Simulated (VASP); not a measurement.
A convergence study with VASP on W (bcc): a few settings are varied, all else stays as given below, so the limit is that of these other settings. The cell's lengths are 1 % over those of the tabulated start, so it is off equilibrium.

```
CELL_PARAMETERS angstrom
     -1.59580     1.59580     1.59580
      1.59580    -1.59580     1.59580
      1.59580     1.59580    -1.59580
ATOMIC_POSITIONS crystal
  W  0.00000 0.00000 0.00000
```

Method: LDA (Ceperley-Alder, Perdew-Zunger), VASP's LDA PAW potentials (set 64) (plane waves; VASP 6.6.1). The last row used: ADDGRID = .TRUE., 500 eV cut-off, 18×18×18 Γ-centred mesh, first-order Methfessel-Paxton smearing of 0.10 eV, potentials W_sv.

Unless said otherwise, spin-orbit coupling is left out, though it shifts the bands of the heavy elements here.

```json
[
 {"setting": "ADDGRID = unset, ENCUT = 200, PREC = Low", "E (eV/atom)": "-14.0714", "pressure (GPa)": "-21.93", "plane waves": "116"},
 {"setting": "ADDGRID = unset, ENCUT = 200, PREC = Normal", "E (eV/atom)": "-14.0701", "pressure (GPa)": "-21.93", "plane waves": "116"},
 {"setting": "ADDGRID = .TRUE., ENCUT = 200, PREC = Normal", "E (eV/atom)": "-14.0701", "pressure (GPa)": "-21.94", "plane waves": "116"},
 {"setting": "ADDGRID = .TRUE., ENCUT = 200, PREC = Accurate", "E (eV/atom)": "-14.0683", "pressure (GPa)": "-21.93", "plane waves": "116"},
 {"setting": "ADDGRID = unset, ENCUT = 300, PREC = Low", "E (eV/atom)": "-14.0670", "pressure (GPa)": "-15.22", "plane waves": "202"},
 {"setting": "ADDGRID = unset, ENCUT = 300, PREC = Normal", "E (eV/atom)": "-14.0656", "pressure (GPa)": "-15.22", "plane waves": "202"},
 {"setting": "ADDGRID = .TRUE., ENCUT = 300, PREC = Normal", "E (eV/atom)": "-14.0656", "pressure (GPa)": "-15.23", "plane waves": "202"},
 {"setting": "ADDGRID = .TRUE., ENCUT = 300, PREC = Accurate", "E (eV/atom)": "-14.0656", "pressure (GPa)": "-15.23", "plane waves": "202"},
 {"setting": "ADDGRID = unset, ENCUT = 400, PREC = Low", "E (eV/atom)": "-14.0664", "pressure (GPa)": "-14.41", "plane waves": "321"},
 {"setting": "ADDGRID = unset, ENCUT = 400, PREC = Normal", "E (eV/atom)": "-14.0650", "pressure (GPa)": "-14.42", "plane waves": "321"},
 {"setting": "ADDGRID = .TRUE., ENCUT = 400, PREC = Normal", "E (eV/atom)": "-14.0651", "pressure (GPa)": "-14.42", "plane waves": "321"},
 {"setting": "ADDGRID = .TRUE., ENCUT = 400, PREC = Accurate", "E (eV/atom)": "-14.0651", "pressure (GPa)": "-14.42", "plane waves": "321"},
 {"setting": "ADDGRID = unset, ENCUT = 500, PREC = Low", "E (eV/atom)": "…", "pressure (GPa)": "…", "plane waves": "426"},
 {"setting": "ADDGRID = unset, ENCUT = 500, PREC = Normal", "E (eV/atom)": "-14.0649", "pressure (GPa)": "-14.42", "plane waves": "426"},
 {"setting": "ADDGRID = .TRUE., ENCUT = 500, PREC = Normal", "E (eV/atom)": "-14.0649", "pressure (GPa)": "-14.42", "plane waves": "426"},
 {"setting": "ADDGRID = .TRUE., ENCUT = 500, PREC = Accurate", "E (eV/atom)": "-14.0649", "pressure (GPa)": "-14.42", "plane waves": "426"}
]
```

Task: What belongs in the gaps?

Result: 
- ADDGRID = unset, ENCUT = 500, PREC = Low, E (eV/atom): -14.0654
- ADDGRID = unset, ENCUT = 500, PREC = Low, pressure (GPa): -14.40

Left out are rungs that failed or repeat a setting and relaxations that didn't move; long series are thinned to 24 rows.

The compound is W in the bcc structure. The cell was not relaxed at this level.
